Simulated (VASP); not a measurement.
All values below come from PBEsol GGA, VASP's PBE PAW potentials (set 64) (plane waves; VASP).

Gaps are without spin-orbit coupling.

volume per atom: 25.78 Å^3/atom
band gap (over mesh and band path): 0.67 eV
smallest direct gap (over mesh and band path): 1.04 eV

Question: Which relaxed crystal gives these values?
(A) InSe, C2/m (12)
(B) GaN, P6_3mc (186)
(C) MgO, P6_3/mmc (194)
(D) CsH, Pm-3m (221)

Answer: A, InSe, C2/m (12)
